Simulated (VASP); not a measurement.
A hop in Ru (hcp): Ta adatom between hollow sites of the close-packed face, in a supercell of 37 atoms. Nudged elastic band with 3 images between relaxed ends, without a climbing image, so the barrier is a lower bound. All values below come from PBE GGA, VASP's PBE PAW potentials (set 64) (plane waves; VASP). Run with PREC = Normal, LREAL = Auto, ISYM = 0, 400 eV cut-off, 3×3×1 Monkhorst-Pack mesh, first-order Methfessel-Paxton smearing of 0.10 eV, potentials Ru Ta.

The cell holds a wide vacuum, so values per volume refer to the whole cell.

First end (POSCAR):

```
Ru36Ta
1.0
     8.148031    0.000000    0.000000
     4.074015    7.056402    0.000000
     0.000000    0.000000   20.406646
Ru Ta
36 1
Direct
     0.889578    0.222064    0.345365
     0.221546    0.221546    0.345319
     0.556163    0.221214    0.346047
     0.889259    0.554750    0.346349
     0.221214    0.556163    0.346047
     0.555754    0.555754    0.346086
     0.889386    0.889385    0.346331
     0.222064    0.889579    0.345365
     0.554750    0.889259    0.346348
     0.999364    0.999364    0.446854
     0.334776    0.999372    0.446626
     0.666600    0.000526    0.448377
     0.999372    0.334776    0.446626
     0.333857    0.333857    0.448114
     0.665623    0.333776    0.448249
     0.000527    0.666600    0.448377
     0.333777    0.665624    0.448249
     0.666497    0.666497    0.448383
     0.890206    0.221790    0.549991
     0.221519    0.221519    0.549948
     0.554799    0.223368    0.551975
     0.889487    0.554647    0.553077
     0.223368    0.554799    0.551975
     0.554901    0.554901    0.552077
     0.889409    0.889409    0.553029
     0.221790    0.890205    0.549991
     0.554646    0.889488    0.553077
     0.999763    0.999763    0.653071
     0.333932    0.999741    0.653213
     0.667545    0.998041    0.654818
     0.999741    0.333932    0.653213
     0.328129    0.328129    0.659277
     0.676590    0.327946    0.659307
     0.998041    0.667546    0.654818
     0.327947    0.676589    0.659307
     0.667991    0.667991    0.654888
     0.444535    0.444536    0.742979
```

Last end:

```
Ru36Ta
1.0
     8.148031    0.000000    0.000000
     4.074015    7.056402    0.000000
     0.000000    0.000000   20.406646
Ru Ta
36 1
Direct
     0.890110    0.223255    0.346038
     0.222074    0.222076    0.344919
     0.553954    0.223095    0.346178
     0.889837    0.553809    0.346131
     0.223093    0.553955    0.346178
     0.555577    0.555578    0.345659
     0.888933    0.888934    0.346552
     0.223254    0.890111    0.346038
     0.553808    0.889839    0.346131
     1.000343    1.000344    0.448300
     0.333239    1.000301    0.446557
     0.666056    0.000354    0.448305
     1.000300    0.333240    0.446557
     0.333127    0.333128    0.446524
     0.666997    0.332888    0.448107
     0.000353    0.666057    0.448305
     0.332887    0.666999    0.448108
     0.666847    0.666849    0.448103
     0.889012    0.225403    0.551691
     0.222080    0.222081    0.554051
     0.552060    0.225243    0.551596
     0.889114    0.552190    0.551714
     0.225242    0.552061    0.551596
     0.555443    0.555443    0.551205
     0.888858    0.888859    0.552034
     0.225401    0.889014    0.551691
     0.552188    0.889116    0.551714
     0.999441    0.999442    0.653422
     0.333247    1.000309    0.654664
     0.667445    0.999545    0.653565
     1.000309    0.333248    0.654664
     0.333035    0.333036    0.654493
     0.673024    0.320516    0.658946
     0.999544    0.667446    0.653565
     0.320515    0.673026    0.658947
     0.673234    0.673189    0.658978
     0.555577    0.555579    0.741918
```

Problem. Predict the energy profile and the barrier.

Solution. 
```json
[
 {"image": "0", "path length (Å)": "0.00", "E − E(first end) (eV)": "0.000"},
 {"image": "1", "path length (Å)": "0.41", "E − E(first end) (eV)": "0.033"},
 {"image": "2", "path length (Å)": "0.82", "E − E(first end) (eV)": "0.001"},
 {"image": "3", "path length (Å)": "1.24", "E − E(first end) (eV)": "-0.266"},
 {"image": "4", "path length (Å)": "1.66", "E − E(first end) (eV)": "-0.413"}
]
```
The highest image is number 1 (counting the first end as 0), 0.41 Å along the path. The barrier is 0.03 eV forward and 0.45 eV back; the ends differ by -0.41 eV.

The cell is a thin slab with vacuum, built from Ru (hcp): Ta adatom between hollow sites of the close-packed face.
